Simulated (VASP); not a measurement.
Method: PBEsol GGA, VASP's PBE PAW potentials (set 64) (plane waves; VASP).

The input files of a VASP run:

**INCAR**
```
SYSTEM = PbSe
PREC = Accurate
ENCUT = 500
EDIFF = 1E-6
NELM = 100
ALGO = Normal
LREAL = .FALSE.
LASPH = .TRUE.
ISMEAR = 0
SIGMA = 0.05
GGA = PS
LMAXMIX = 4
LWAVE = .FALSE.
LCHARG = .FALSE.
IBRION = 2
ISIF = 3
NSW = 40
EDIFFG = -0.02
PSTRESS = 450
```

File POSCAR:
```
PbSe
1.0
  0.0000000000   2.6963948572   2.6963948572
  2.6963948572   0.0000000000   2.6963948572
  2.6963948572   2.6963948572   0.0000000000
Pb Se
1 1
Cart
  0.0000000000   0.0000000000   0.0000000000
  2.6963948572   2.6963948572   2.6963948572
```

**KPOINTS**
```
Automatic mesh
0
Gamma
9 9 9
0 0 0
```

POTCAR, in this order: Pb_d Se (PBE.64 set). Program: vasp_std.

Output

**OSZICAR**
```
       N       E                     dE             d eps       ncg     rms          rms(c)
DAV:   1     0.157667138136E+03    0.15767E+03   -0.98440E+03   980   0.158E+03
DAV:   2     0.371967087993E+01   -0.15395E+03   -0.15020E+03  1052   0.370E+02
DAV:   3    -0.710448234489E+01   -0.10824E+02   -0.10746E+02  1280   0.101E+02
DAV:   4    -0.731215623574E+01   -0.20767E+00   -0.20760E+00  1078   0.152E+01
DAV:   5    -0.731897155260E+01   -0.68153E-02   -0.68152E-02  1390   0.284E+00    0.556E+00
DAV:   6    -0.717429838240E+01    0.14467E+00   -0.24401E-01  1396   0.708E+00    0.345E+00
DAV:   7    -0.715566170838E+01    0.18637E-01   -0.10743E-01  1298   0.296E+00    0.100E+00
DAV:   8    -0.715421057080E+01    0.14511E-02   -0.12135E-02  1312   0.172E+00    0.205E-01
DAV:   9    -0.715418760193E+01    0.22969E-04   -0.73369E-04  1226   0.410E-01    0.838E-02
DAV:  10    -0.715418106612E+01    0.65358E-05   -0.11182E-04  1390   0.158E-01    0.149E-02
DAV:  11    -0.715417918476E+01    0.18814E-05   -0.13256E-05  1358   0.582E-02    0.126E-02
DAV:  12    -0.715417823869E+01    0.94607E-06   -0.22564E-06   984   0.180E-02
   1 F= 0.38582324E+01 E0= 0.38582324E+01  d E =0.385823E+01
       N       E                     dE             d eps       ncg     rms          rms(c)
DAV:   1    -0.707068269233E+01    0.83496E-01   -0.42618E-01  1262   0.146E+01    0.686E-01
DAV:   2    -0.705878712638E+01    0.11896E-01   -0.24982E-02  1220   0.407E+00    0.241E-01
DAV:   3    -0.705676327276E+01    0.20239E-02   -0.82990E-03  1250   0.209E+00    0.309E-02
DAV:   4    -0.705678587131E+01   -0.22599E-04   -0.25533E-04  1016   0.196E-01    0.150E-02
DAV:   5    -0.705679641429E+01   -0.10543E-04   -0.23295E-05  1330   0.739E-02    0.698E-03
DAV:   6    -0.705679780627E+01   -0.13920E-05   -0.27256E-06   966   0.199E-02    0.212E-03
DAV:   7    -0.705679754787E+01    0.25840E-06   -0.30764E-07   526   0.858E-03
   2 F= 0.38592355E+01 E0= 0.38592355E+01  d E =0.100306E-02
       N       E                     dE             d eps       ncg     rms          rms(c)
DAV:   1    -0.713693706262E+01   -0.80139E-01   -0.23673E-01  1262   0.110E+01    0.505E-01
DAV:   2    -0.713047122131E+01    0.64658E-02   -0.13652E-02  1214   0.290E+00    0.179E-01
DAV:   3    -0.712934317683E+01    0.11280E-02   -0.46413E-03  1244   0.154E+00    0.233E-02
DAV:   4    -0.712934819243E+01   -0.50156E-05   -0.14324E-04  1040   0.152E-01    0.107E-02
DAV:   5    -0.712934796939E+01    0.22304E-06   -0.11831E-05  1394   0.579E-02    0.552E-03
DAV:   6    -0.712934742631E+01    0.54308E-06   -0.15802E-06   784   0.156E-02
   3 F= 0.38580959E+01 E0= 0.38580959E+01  d E =-.136493E-03
```

**OUTCAR**
```
------------------------ aborting loop because EDIFF is reached ----------------------------------------
  FORCE on cell =-STRESS in cart. coord.  units (eV):
  Direction    XX          YY          ZZ          XY          YZ          ZX
  --------------------------------------------------------------------------------------
  Total       10.9922753     10.9922753     10.9922753      0.0000000      0.0000000     -0.0000000
  in kB      450.1978984    450.1978984    450.1978984      0.0000000      0.0000000     -0.0000000
  external PRESSURE =       0.1978984 kB  Pullay stress =     450.0000000 kB
  volume of cell :       39.12
      direct lattice vectors                 reciprocal lattice vectors
    -0.000000000  2.694355562  2.694355562    -0.185573132  0.185573132  0.185573132
     2.694355562 -0.000000000  2.694355562     0.185573132 -0.185573132  0.185573132
     2.694355562  2.694355562 -0.000000000     0.185573132  0.185573132 -0.185573132
  FREE ENERGIE OF THE ION-ELECTRON SYSTEM (eV)
  ---------------------------------------------------
  free  energy   TOTEN  =        -7.1293474263 eV

  energy  without entropy=       -7.1293474263  energy(sigma->0) =       -7.12934743
  enthalpy is  TOTEN    =         3.8580959116 eV   P V=       10.9874433379

 reached required accuracy - stopping structural energy minimisation
```
(Selected blocks of OUTCAR.)

File CONTCAR:
```
PbSe
   1.00000000000000
    -0.0000000000000000    2.6943555624412867    2.6943555624412867
     2.6943555624412867   -0.0000000000000000    2.6943555624412867
     2.6943555624412867    2.6943555624412867   -0.0000000000000000
  Pb              Se
     1     1
Direct
     0.0000000000000000    0.0000000000000000    0.0000000000000000
     0.5000000000000000    0.5000000000000000    0.5000000000000000
```

OUTCAR:
```
 val. band max:       10.1404303655   @ k =  -0.3333   0.1111   0.0000

 cond. band min:      10.6575381425   @ k =  -0.3333   0.1111   0.0000


 Fermi energy:        10.4089714732

 k-point     1 :       0.0000    0.0000    0.0000
  band No.  band energies     occupation
      1      -7.3652      2.00000
      2      -7.3652      2.00000
      3      -7.3363      2.00000
      4      -7.3363      2.00000
      5      -7.3363      2.00000
      6      -7.1220      2.00000
      7       5.2560      2.00000
      8       6.7195      2.00000
      9       6.7195      2.00000
     10       6.7195      2.00000
     11      16.1173      0.00000
     12      16.1173      0.00000
     13      16.1174      0.00000
     14      16.1261      0.00000

 k-point     2 :       0.1111    0.0000    0.0000
  band No.  band energies     occupation
      1      -7.3787      2.00000
      2      -7.3787      2.00000
      3      -7.3391      2.00000
      4      -7.3227      2.00000
      5      -7.3227      2.00000
      6      -6.9527      2.00000
      7       3.8905      2.00000
      8       6.7949      2.00000
      9       6.7949      2.00000
     10       7.8951      2.00000
     11      14.3105      0.00000
     12      14.9504      0.00000
     13      14.9504      0.00000
     14      16.1539      0.00000

 k-point     3 :       0.2222    0.0000    0.0000
  band No.  band energies     occupation
      1      -7.4177      2.00000
      2      -7.4177      2.00000
      3      -7.3501      2.00000
      4      -7.2829      2.00000
      5      -7.2829      2.00000
      6      -6.4576      2.00000
      7       1.9904      2.00000
      8       7.0119      2.00000
      9       7.0119      2.00000
     10       9.1261      2.00000
     11      12.7467      0.00000
     12      13.3763      0.00000
     13      13.3763      0.00000
     14      16.2048      0.00000

 k-point     4 :       0.3333    0.0000    0.0000
  band No.  band energies     occupation
...
```

Unless said otherwise, spin-orbit coupling is left out, though it shifts the bands of the heavy elements here.

The compound is PbSe in the rock salt structure. This run relaxes it under an external pressure of 45 GPa, where the rock salt cell is hypothetical: real PbSe has changed to other structures well below that pressure. The band edges printed are those of the 9 × 9 × 9 mesh, which misses the L point, so the true gap can be smaller or closed. Symmetry was kept, so distortions that lower it aren't found.
